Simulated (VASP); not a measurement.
A run of VASP 6.6.1 is set up as follows.

File INCAR:

```
SYSTEM = Al3InN4
PREC     = Accurate       ! precision mode
ENCUT    = 600            ! plane-wave cutoff, eV
EDIFF    = 1E-7           ! SCF threshold, eV
ISMEAR   = 0              ! smearing method
SIGMA    = 0.02           ! smearing width, eV
LREAL    = .False.        ! projectors in reciprocal space
LASPH    = .True.         ! aspherical terms in the spheres
NELM     = 60             ! most SCF steps
ALGO     = Fast           ! electronic algorithm
ISIF     = 3              ! what is computed and relaxed
LWAVE    = .False.        ! write WAVECAR
LCHARG   = .False.        ! write CHGCAR
GGA      = PS             ! functional
IBRION   = 2              ! ionic algorithm
NSW      = 40             ! ionic steps
EDIFFG   = -0.005         ! ionic threshold
KPAR     = 2
```

File KPOINTS:

```
regular mesh
0
Gamma
  4 2 4
  0 0 0
```

Contents of POSCAR:

```
Al3InN4
1.0
   -3.2361101500      0.0000000000      0.0000000000
    0.0000000000      5.6051071800      0.0000000000
    1.6180550700     -2.8025535900     -5.1893756100
In Al N
1 3 4
Direct
    0.7503564900      0.4170231600      0.5007130000
    0.2503564900      0.9170231600      0.5007130000
    0.0003565100      0.3336898400      0.0007130000
    0.5003565100      0.8336898400      0.0007130000
    0.5596435000      0.2263101600      0.1192870000
    0.0596434900      0.7263101600      0.1192870000
    0.8096435000      0.1429768300      0.6192870000
    0.3096435000      0.6429768400      0.6192870000
```

Potentials or basis: VASP PAW PBE potentials, release 64 (In_d, Al, N).

Launch:

```bash
$ cat potpaw_PBE.64/In_d/POTCAR potpaw_PBE.64/Al/POTCAR potpaw_PBE.64/N/POTCAR > POTCAR
$ mpirun -np 2 vasp_std > vasp.out
```

Question: What does it give for the relaxed volume?

Answer: 11.62 Å³/atom.

Question: Predict the band gap on the k mesh.

Answer: 2.22 eV, direct.

Forces in eV/Å, atoms in the order of the input:
```
In   0.000  0.000 -0.003
Al   0.000  0.001  0.000
Al   0.000 -0.001  0.001
Al   0.000 -0.001 -0.001
N    0.000 -0.001  0.000
N    0.000 -0.001  0.000
N    0.000  0.002  0.002
N    0.000  0.002  0.001
```

Caveat: the k mesh is coarse (spacing up to 0.64 Å⁻¹), so the values aren't converged; the PAW data sets were made with another functional, which shifts forces and pressure a little; spin-orbit coupling is left out, which moves the levels of the heavy elements.

The PBEsol cell relaxation behind this (8 atoms in its input) took 5.7 min on 2 MPI ranks of Intel Xeon Platinum 8488C (Sapphire Rapids). The host was shared with other jobs.
